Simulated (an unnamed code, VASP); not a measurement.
# ZrPtSe2S2 (1T-PtSe2 under 1T-ZrS2, AB) in two plane-wave programs, part 2 of 2

Aim: how closely do two programs agree when they are given the same cell, functional and k mesh? The structure shown is the start of the unnamed-code relaxation below; VASP solves that cell, so the two are compared at the walk's first step.

VASP 6.6.1 and the unnamed code.

So far: The starting structure; the unnamed code: relaxation, PBE with D3(BJ); VASP: single point, PBE with D3(BJ), start cell.

**3. VASP: single point, PBE with D3(BJ), start cell (continued)**

Level of this step: PBE with D3(BJ); plane waves and PAW (Se, Pt, S, Zr_sv) (VASP).

Numbers of over 12 decimals in the logs are rounded to 6 here.

OUTCAR, selected parts (step 3):

```text
ion  position               nearest neighbor table
   1  0.667  0.333  0.221-   3 2.43   3 2.43   3 2.43
   2  0.333  0.667  0.277-   3 2.43   3 2.43   3 2.43
   3  0.000  0.000  0.249-   1 2.43   2 2.43   1 2.43   1 2.43   2 2.43   2 2.43
   4  0.000  0.000  0.351-   6 2.66   6 2.66   6 2.66
   5  0.667  0.333  0.429-   6 2.66   6 2.66   6 2.66
   6  0.333  0.667  0.390-   5 2.66   4 2.66   5 2.66   5 2.66   4 2.66   4 2.66

  LATTYP: Found a hexagonal cell.
 ALAT       =     3.7150000000
 C/A-ratio  =    10.9655569314

 Subroutine GETGRP returns: Found  6 space group operations
 (whereof  6 operations were pure point group operations)

The static configuration has the point symmetry C_3v.

 Found     19 irreducible k-points:

   k-points           NKPTS =     19   k-points in BZ     NKDIM =     19   number of bands    NBANDS=     29

   dimension x,y,z NGX =    24 NGY =   24 NGZ =  270
   dimension x,y,z NGXF=    48 NGYF=   48 NGZF=  540

   ENCUT  =  400.0 eV  29.40 Ry    5.42 a.u.   6.06  6.06 66.43*2*pi/ulx,y,z

   NELECT =      46.0000    total number of electrons

 k-points in reciprocal lattice and weights: Automatic mesh
   0.00000000  0.00000000  0.00000000       0.007
   0.08333333  0.00000000  0.00000000       0.042
   0.16666667  0.00000000  0.00000000       0.042
   0.25000000 -0.00000000  0.00000000       0.042
   0.33333333  0.00000000  0.00000000       0.042
   0.41666667  0.00000000  0.00000000       0.042
   0.50000000 -0.00000000  0.00000000       0.021
   0.08333333  0.08333333  0.00000000       0.042
   0.16666667  0.08333333  0.00000000       0.083
[...]
0.33333333  0.25000000  0.00000000       0.083
   0.33333333  0.33333333  0.00000000       0.014

 dipolmoment           0.000000      0.000000      0.027376 electrons x Angstroem

 average (electrostatic) potential at core
       1 -61.1574       2 -61.1725       3 -77.4021       4 -93.6898       5 -93.6310
       6 -87.5640

 E-fermi :  -2.4938

 k-point     1 :       0.0000    0.0000    0.0000
  band No.  band energies     occupation
    ...
     19      -3.3204      2.00000
     20      -3.3204      2.00000
     21      -3.1974      2.00000
     22      -3.1974      2.00000
     23      -3.1894      2.00000
     24      -1.6622      0.00000
     25      -1.6622      0.00000
     26      -1.1434      0.00000
     27       0.4613      0.00000
     28       0.4613      0.00000
    ...

 k-point     2 :       0.0833    0.0000    0.0000
  band No.  band energies     occupation
    ...
     19      -3.7408      2.00000
     20      -3.4816      2.00000
     21      -3.2215      2.00000
     22      -3.2146      2.00000
     23      -2.9407      1.99974
     24      -1.6349      0.00000
     25      -1.4606      0.00000
     26      -1.0193      0.00000
     27      -0.1031      0.00000
     28       0.3112      0.00000
    ...

 k-point     3 :       0.1667    0.0000    0.0000
  band No.  band energies     occupation
    ...
     19      -3.9923      2.00000
     20      -3.7978      2.00000
     21      -3.3588      2.00000
     22      -3.1731      2.00000
     23      -2.7603      1.99037
     24      -1.7660      0.00000
     25      -1.0602      0.00000
     26      -1.0501      0.00000
     27      -0.6984      0.00000
     28       0.0713      0.00000
    ...

 Edisp (eV)   -1.93002

  Total       2.03886     2.03886     0.62969     0.00000     0.00000    -0.00000
  in kB       6.70905     6.70905     2.07204     0.00000     0.00000    -0.00000
  external pressure =        5.16 kB  Pullay stress =        0.00 kB

  energy-cutoff  :      400.00
  volume of cell :      486.90
      direct lattice vectors                 reciprocal lattice vectors
     3.715000000  0.000000000  0.000000000     0.269179004  0.155410589  0.000000000
    -1.857500000  3.217284000  0.000000000     0.000000000  0.310821177  0.000000000
     0.000000000  0.000000000 40.737044000     0.000000000  0.000000000  0.024547682

 POSITION                                       TOTAL-FORCE (eV/Angst)
 -----------------------------------------------------------------------------------
      1.85750      1.07243      9.00000         0.000000     -0.000000     -2.453857
     -0.00000      2.14486     11.26772        -0.000000     -0.000000      2.472462
      0.00000      0.00000     10.13386         0.000000     -0.000000      0.044247
      0.00000      0.00000     14.31772        -0.000000      0.000000      1.404747
      1.85750      1.07243     17.46852        -0.000000     -0.000000     -1.471248
     -0.00000      2.14486     15.89312         0.000000     -0.000000      0.003648
 -----------------------------------------------------------------------------------
    total drift:                                0.000000     -0.000000      0.000404

  FREE ENERGIE OF THE ION-ELECTRON SYSTEM (eV)
  ---------------------------------------------------
  free  energy   TOTEN  =       -36.9533839087 eV

  energy  without entropy=      -36.9490747241  energy(sigma->0) =      -36.95122932

 vacuum level on the upper side and lower side of the slab         3.171         2.756

 total charge
# of ion       s       p       d       tot
------------------------------------------
    1        1.476   2.313   0.081   3.871
    2        1.480   2.304   0.083   3.867
    3        0.737   0.852   8.103   9.692
    4        1.348   2.360   0.000   3.707
    5        1.348   2.355   0.000   3.703
    6        2.160   6.003   1.346   9.509
--------------------------------------------------
tot          8.548  16.188   9.612  34.348

[... 3 further parts left out ...]
```

**4. Comparison**

Known differences besides the potentials themselves: the unnamed code cuts the interaction across the vacuum, VASP repeats the sheet with a dipole correction (LDIPOL); the data sets hold 74 valence electrons in the unnamed code (on its default PAW (the set named soft_2) files) and 46 in VASP; the cutoff is 420 eV in the unnamed code and 400 eV in VASP. Total energies have different zeros and are not compared.

Forces (eV/Å; atoms numbered as in POSCAR):

```tsv
atom	unnamed code x, y, z	VASP x, y, z
Se1	0.000, 0.000, -2.445	0.000, 0.000, -2.454
Se2	0.000, 0.000, 2.463	0.000, 0.000, 2.472
Pt3	0.000, 0.000, 0.045	0.000, 0.000, 0.044
S4	0.000, 0.000, 1.410	0.000, 0.000, 1.405
S5	0.000, 0.000, -1.478	0.000, 0.000, -1.471
Zr6	0.000, 0.000, 0.005	0.000, 0.000, 0.004
```

The forces differ by 3.7 meV/Å r.m.s., which is 0.4 % of the r.m.s. force of 0.951 eV/Å (both taken over all components). Where the cell holds vacuum, a pressure given here is an average over it and none of the material.

**5. Results**

* r.m.s. force difference (single point, PBE with D3(BJ), start cell): 0.39 % of the r.m.s. force

The r.m.s. force difference is 0.39 % of the r.m.s. force (single point, PBE with D3(BJ), start cell), within the 3 % picked in this series as the mark of a large difference. The data sets hold unlike numbers of valence electrons (74 in the unnamed code and 46 in VASP), so part of the differences may come from the potentials. Such differences can come from data sets, numerical settings and the points named under the comparisons, not from the functional's error against experiment.

Measured cost of the runs behind these results (ZrPtSe2S2, 6 atoms, k-mesh 12×12×1), on shared hosts:

| program | run | level | cutoff | hardware | wall time |
| --- | --- | --- | --- | --- | --- |
| VASP | SCF | PBE+D3(BJ) | 400 eV | 2 MPI ranks of Intel Xeon Platinum 8375C at 2.90GHz (Ice Lake) | not given |
| unnamed code | cell relaxation | PBE-D3(BJ) | 420 eV | 4 threads of Arm Neoverse V2 | 2.1 min |

[Lines on the potential files, build, host, timing and source positions are cut from VASP's logs without a mark.]

[Logs are printed without paths, hosts, clocks, repeated set-up lines and the standing remarks that a program may print on its own settings, such as how far it seeks lower states.]

[Hosts, paths, dates, database ids (printed as entryN), source tags and the programs' standing remarks are cut or masked in the printed files.]

[VASP runs that did not converge can be left out without a line of their own.]
